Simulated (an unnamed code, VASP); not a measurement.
**RbSe4F: VASP beside the unnamed code**

One calculation is typed for both programs; each brings its own data sets. How far apart do they land? The cell is generated by rule, not measured, and may not be a known phase. The two relaxations start from unlike cells of this crystal (the structure described is the unnamed code's start), so only their ends are compared.

Program: the unnamed code. Level of theory: plane waves, with VASP 6.6.1 beside it; LDA. Results are calculated unless marked as measured.

The structure was built from a prototype and need not be the compound's stable phase.

### Step 1. The starting structure

It takes space group I-4m2 (No. 119, tetragonal). The conventional cell has a = 6.333 Å, b = 6.333 Å, c = 8.956 Å, α = 90.00°, β = 90.00°, γ = 90.00°. Nearest to Rb lie 12 Se at 3.57 to 3.89 Å. Nearest to F lie 4 Se at 2.23 Å. Nearest to Se lie 1 F at 2.23 Å and 1 Se at 2.45 Å and 3 Rb at 3.57 to 3.89 Å. Farther neighbours and most contacts between anions are not listed.

Coordinates:

```cif
data_structure
_symmetry_space_group_name_H-M 'P 1'
_symmetry_Int_Tables_number 1
_cell_length_a 6.3326
_cell_length_b 6.3326
_cell_length_c 6.3326
_cell_angle_alpha 60.000
_cell_angle_beta 60.000
_cell_angle_gamma 60.000
_cell_volume 179.57
loop_
_atom_site_label
_atom_site_type_symbol
_atom_site_fract_x
_atom_site_fract_y
_atom_site_fract_z
_atom_site_occupancy
Rb1 Rb 0.50000 0.50000 0.50000 1
F2 F 0.00000 0.00000 0.00000 1
Se3 Se 0.18322 0.12305 0.12305 1
Se4 Se 0.57069 0.12305 0.12305 1
Se5 Se 0.12305 0.18322 0.57069 1
Se6 Se 0.12305 0.57069 0.18322 1
```

### Step 2. VASP: relaxation of cell and atoms, LDA

The relaxed volume is the usual yardstick between codes: in a stiff, nearly cubic crystal its relative difference is about their pressure difference at one cell divided by the bulk modulus.

Lines of VASP's logs that name or quote its potential files are left out.

INCAR reads:

```
SYSTEM = RbSe4F
PREC = Accurate
ENCUT = 600
EDIFF = 1E-07
NELM = 120
ISMEAR = 1
SIGMA = 0.2
LREAL = .FALSE.
ALGO = Normal
GGA = PW92
NBANDS = 26
LORBIT = 11
LWAVE = .FALSE.
LCHARG = .FALSE.
ISIF = 3
IBRION = 2
NSW = 80
EDIFFG = -0.005
LASPH = .TRUE.
GGA_COMPAT = .FALSE.
NELMIN = 4
KPAR = 2
```

POSCAR reads:

```
RbSe4F
1.0
    0.0000000000      5.2341167529      5.2341167529
    2.5358755655      0.0000000000      5.2341167529
    2.5358755655      5.2341167529      0.0000000000
Rb F Se
1 1 4
Direct
    0.5000000000      0.5000000000      0.5000000000
    0.0000000000      0.0000000000      0.0000000000
    0.3424706581      0.0000002408      0.0000002408
    0.6575288603      0.0000002408      0.0000002408
    0.0000002408      0.3424706581      0.6575288603
    0.0000002408      0.6575288603      0.3424706581
```

KPOINTS reads:

```
Automatic mesh
0
Gamma
8 8 8
0 0 0
```

Potentials, in the order of the species: Rb_sv, F and Se (LDA family, release 64).

Command:

```bash
> mpirun -np 2 vasp_std
```

Numbers of over 12 decimals in the logs are rounded to 6 here.

Output:

```text
[banner, memory and clock lines left out]
running    2 mpi-ranks, on    1 nodes
 distrk:  each k-point on    1 cores,    2 groups
 distr:  one band on    1 cores,    1 groups

 POSCAR found type information on POSCAR RbF Se
 POSCAR found :  3 types and       6 ions
|                                                                             |
|               ----> ADVICE to this user running VASP <----                  |
|                                                                             |
|     You enforced a specific xc type in the INCAR file but a different       |
|     [... a line on the potential file left out ...]
|     I HOPE YOU KNOW WHAT YOU ARE DOING!                                     |
|                                                                             |

 LDA part: xc-table for (Slater(with rela. corr.)+PW92), standard interpolation
 POSCAR, INCAR and KPOINTS ok, starting setup
 FFT: planning ... GRIDC
 FFT: planning ... GRID_SOFT
 FFT: planning ... GRID
 WAVECAR not read
 entering main loop
       N       E                     dE             d eps       ncg     rms          rms(c)
DAV:   1     0.244037114611E+03    0.24404E+03   -0.19126E+04  3068   0.150E+03
DAV:   2    -0.606360629042E+01   -0.25010E+03   -0.24580E+03  4088   0.256E+02
DAV:   3    -0.241474342196E+02   -0.18084E+02   -0.17900E+02  4090   0.722E+01
DAV:   4    -0.244709723214E+02   -0.32354E+00   -0.32267E+00  4330   0.908E+00
DAV:   5    -0.244775178432E+02   -0.65455E-02   -0.65438E-02  3982   0.924E-01    0.102E+01
DAV:   6    -0.231252082221E+02    0.13523E+01   -0.56657E+00  3292   0.186E+01    0.622E+00
DAV:   7    -0.231055405676E+02    0.19668E-01   -0.64183E-01  3310   0.481E+00    0.351E+00
DAV:   8    -0.230754450195E+02    0.30096E-01   -0.14224E-01  3252   0.233E+00    0.591E-01
DAV:   9    -0.230704208272E+02    0.50242E-02   -0.35053E-02  3564   0.142E+00    0.132E-01
DAV:  10    -0.230705005862E+02   -0.79759E-04   -0.53527E-03  3404   0.554E-01    0.662E-02
DAV:  11    -0.230704750067E+02    0.25580E-04   -0.49186E-04  3324   0.159E-01    0.169E-02
DAV:  12    -0.230704900359E+02   -0.15029E-04   -0.13888E-04  3636   0.650E-02    0.227E-02
DAV:  13    -0.230704844873E+02    0.55486E-05   -0.79610E-05  3264   0.670E-02    0.104E-02
DAV:  14    -0.230704828394E+02    0.16479E-05   -0.15031E-05  3296   0.305E-02    0.139E-03
DAV:  15    -0.230704829028E+02   -0.63445E-07   -0.97028E-07  3310   0.590E-03
   1 F= -.23070483E+02 E0= -.23068383E+02  d E =-.230705E+02
[...]
2 F= -.23070670E+02 E0= -.23068610E+02  d E =-.186719E-03
[...]
3 F= -.23070671E+02 E0= -.23068614E+02  d E =-.187790E-03
[...]
4 F= -.23070802E+02 E0= -.23068728E+02  d E =-.131541E-03
 trial-energy change:   -0.000132  1 .order   -0.000131   -0.000213   -0.000050
 step:   1.2610(harm=  1.2610)  dis= 0.00137  next Energy=   -23.070810 (dE=-0.139E-03)
 bond charge predicted
       N       E                     dE             d eps       ncg     rms          rms(c)
DAV:   1    -0.230708360409E+02   -0.33803E-04   -0.21896E-03  3084   0.251E-01    0.331E-02
DAV:   2    -0.230708175640E+02    0.18477E-04   -0.10291E-04  3324   0.672E-02    0.151E-02
DAV:   3    -0.230708115201E+02    0.60439E-05   -0.10220E-05  3480   0.219E-02    0.685E-03
DAV:   4    -0.230708100228E+02    0.14973E-05   -0.46979E-06  3306   0.115E-02    0.225E-03
DAV:   5    -0.230708099500E+02    0.72763E-07   -0.75719E-07  3872   0.666E-03
   5 F= -.23070810E+02 E0= -.23068730E+02  d E =-.139257E-03
 curvature:  -1.04 expect dE=-0.273E-05 dE for cont linesearch -0.861E-08
 trial: gam=-0.00151 g(F)=  0.477E-06 g(S)=  0.214E-05 ort =-0.174E-05 (trialstep = 0.102E+01)
 search vector abs. value=  0.263E-05
 reached required accuracy - stopping structural energy minimisation
```

OUTCAR, selected parts (step 2):

```text
ion  position               nearest neighbor table
   1  0.500  0.500  0.500-   2 2.54   2 2.54   3 3.59   6 3.59   5 3.59   4 3.59   3 3.59   5 3.59
                             6 3.59   4 3.59   6 3.88   5 3.88   4 3.88   4 3.88   3 3.88   3 3.88
   2  0.000  0.000  0.000-   1 2.54   1 2.54
   3  0.342  0.000  0.000-   4 2.33   1 3.59   1 3.59   1 3.88   1 3.88
   4  0.658  0.000  0.000-   3 2.33   1 3.59   1 3.59   1 3.88   1 3.88
   5  0.000  0.342  0.658-   6 2.33   1 3.59   1 3.59   1 3.88   1 3.88
   6  0.000  0.658  0.342-   5 2.33   1 3.59   1 3.59   1 3.88   1 3.88

  LATTYP: Found a body centered tetragonal cell.
 ALAT       =     7.4021588990
 C/A-ratio  =     0.6851718803

 Subroutine GETGRP returns: Found 16 space group operations
 (whereof 16 operations were pure point group operations)

The static configuration has the point symmetry D_4h.

 Found     59 irreducible k-points:

   k-points           NKPTS =     59   k-points in BZ     NKDIM =     59   number of bands    NBANDS=     26

   dimension x,y,z NGX =    60 NGY =   48 NGZ =   48
   dimension x,y,z NGXF=   120 NGYF=   96 NGZF=   96

   ENCUT  =  600.0 eV  44.10 Ry    6.64 a.u.  14.78 11.62 11.62*2*pi/ulx,y,z

   NELECT =      40.0000    total number of electrons

 k-points in reciprocal lattice and weights: Automatic mesh
   0.00000000  0.00000000  0.00000000       0.002
   0.12500000  0.00000000  0.00000000       0.016
   0.25000000  0.00000000  0.00000000       0.016
   0.37500000  0.00000000  0.00000000       0.016
   0.50000000  0.00000000  0.00000000       0.008
   0.12500000  0.12500000  0.00000000       0.008
   0.25000000  0.12500000  0.00000000       0.031
   0.37500000  0.12500000 -0.00000000       0.031
   0.50000000  0.12500000  0.00000000       0.031
[...]
-0.12500000  0.50000000  0.37500000       0.008
   0.00000000  0.50000000  0.50000000       0.002

 average (electrostatic) potential at core
       1 -34.2448       2 -75.6103       3 -62.2701       4 -62.2701       5 -62.2701
       6 -62.2701

 E-fermi :   2.7978

 k-point     1 :       0.0000    0.0000    0.0000
  band No.  band energies     occupation
    ...
     16      -0.3328      2.00000
     17       0.2774      2.00000
     18       0.2774      2.00000
     19       1.0290      2.00000
     20       1.0290      2.00000
     21       3.9658     -0.00000
     22       4.3220     -0.00000
     23       6.2943     -0.00000
     24       6.2943     -0.00000
     25       6.8548      0.00000
    ...

 k-point     2 :       0.1250    0.0000    0.0000
  band No.  band energies     occupation
    ...
     16      -0.4204      2.00000
     17      -0.1371      2.00000
     18      -0.0178      2.00000
     19       1.6466      2.00000
     20       1.6612      2.00000
     21       3.5493     -0.00000
     22       4.1193     -0.00000
     23       6.1118     -0.00000
     24       6.2768     -0.00000
     25       7.2381      0.00000
    ...

 k-point     3 :       0.2500    0.0000    0.0000
  band No.  band energies     occupation
    ...
     17       0.1783      2.00000
     18       0.2897      2.00000
     19       2.5839      2.06181
     20       2.6029      2.04450
     21       2.7530      1.36868
     22       3.5631     -0.00000
     23       5.7650     -0.00000
     24       6.2383     -0.00000
     25       7.5980      0.00000
     26       8.2943      0.00000

  Total        0.0163184     -0.0002593     -0.0002593     -0.0000000      0.0000000     -0.0000000
  in kB        0.1876255     -0.0029812     -0.0029812     -0.0000000      0.0000000     -0.0000000
  external PRESSURE =       0.0605544 kB  Pullay stress =       0.0000000 kB

  energy-cutoff  :      600.00
  volume of cell :      139.35
      direct lattice vectors                 reciprocal lattice vectors
     0.000000000  5.245034684  5.245034684    -0.197424199  0.095328254  0.095328254
     2.532617601  0.000000000  5.245034684     0.197424199 -0.095328254  0.095328254
     2.532617601  5.245034684 -0.000000000     0.197424199  0.095328254 -0.095328254

 POSITION                                       TOTAL-FORCE (eV/Angst)
 -----------------------------------------------------------------------------------
      2.53262      5.24503      5.24503        -0.000000     -0.000000      0.000000
      0.00000      0.00000      0.00000        -0.000000     -0.000000     -0.000000
      0.00000      1.79762      1.79762        -0.000000      0.001112      0.001112
      0.00000      3.44741      3.44741         0.000000     -0.001112     -0.001112
      2.53262      3.44741      1.79762        -0.000000     -0.001112      0.001112
      2.53262      1.79762      3.44741         0.000000      0.001112     -0.001112
 -----------------------------------------------------------------------------------
    total drift:                               -0.000000      0.000000      0.000000

  FREE ENERGIE OF THE ION-ELECTRON SYSTEM (eV)
  ---------------------------------------------------
  free  energy   TOTEN  =       -23.0708099500 eV

  energy  without entropy=      -23.0645700291  energy(sigma->0) =      -23.06872998

 reached required accuracy - stopping structural energy minimisation

 total charge
# of ion       s       p       d       tot
------------------------------------------
    1        1.940   5.338   0.039   7.317
    2        1.734   4.305   0.000   6.039
    3        1.528   2.117   0.058   3.703
    4        1.528   2.117   0.058   3.703
    5        1.528   2.117   0.058   3.703
    6        1.528   2.117   0.058   3.703
--------------------------------------------------
tot          9.788  18.111   0.269  28.168

[... 3 further parts left out ...]
```

CONTCAR:

```
RbSe4F
   1.00000000000000
     0.0000000000000000    5.2450346838747777    5.2450346838747777
     2.5326176010713977    0.0000000000000000    5.2450346838747777
     2.5326176010713977    5.2450346838747777   -0.0000000000000000
  Rb              F               Se
     1     1     4
Direct
     0.5000000000000000    0.5000000000000000    0.5000000000000000
     0.0000000000000000    0.0000000000000000    0.0000000000000000
     0.3427284795477962    0.0000002407999986    0.0000002407999986
     0.6572710388521995    0.0000002407999986    0.0000002407999986
     0.0000002407999986    0.3427284795477962    0.6572710388521995
     0.0000002407999986    0.6572710388521995    0.3427284795477962
```

[end of part 1 of 2]

[Lines on the potential files, build, host, timing and source positions are cut from VASP's logs without a mark.]

[Logs are printed without paths, hosts, clocks, repeated set-up lines and the standing remarks that a program may print on its own settings, such as how far it seeks lower states.]

[Hosts, paths, dates, database ids (printed as entryN), source tags and the programs' standing remarks are cut or masked in the printed files.]

[VASP runs that did not converge can be left out without a line of their own.]
